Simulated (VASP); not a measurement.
Consider the following.

```
CELL_PARAMETERS angstrom
      3.88751     0.00000     0.00000
     -1.94376     3.36668     0.00000
      0.00000     0.00000     4.76113
ATOMIC_POSITIONS crystal
  Fe 0.00000 0.00000 0.74604
  Fe 0.00000 0.00000 0.25396
  Fe 0.66667 0.33333 0.00000
  Ge 0.66667 0.33333 0.50000
  Ge 0.33333 0.66667 0.00000
```

Calculation: LDA (Ceperley-Alder, Perdew-Zunger), VASP's LDA PAW potentials (set 64) (plane waves; VASP). Numerical set-up: 400 eV cut-off, 10×10×7 Γ-centred mesh, tetrahedra with Blöchl corrections, potentials Fe Ge_d.

The run has a spin-polarised start.

### Question
Predict the cell moment, energy per atom (σ→0), band gap (on the k-mesh) with the smallest direct gap where there is one.

### Answer

```
Item                                                        Result
------------------------  ----------------------------------------
band gap (on the k-mesh)  none (metal, semimetal or under 0.01 eV)
cell moment                                                4.36 μB
energy per atom (σ→0)                               -7.782 eV/atom
```

### Question
Give the moment on each site (PAW-sphere projection).

### Answer

| site | moment (μB) |
|---|---|
| Fe1 | 1.73 |
| Fe2 | 1.73 |
| Fe3 | 0.99 |
| Ge4 | -0.09 |
| Ge5 | -0.05 |

Only differences to runs with the same potentials and settings are physical.

The structure comes from a computed database's Fe3Ge2 entry (P-6m2); how it stands against other phases isn't given here. It was relaxed first, which changed the volume by -9 %.
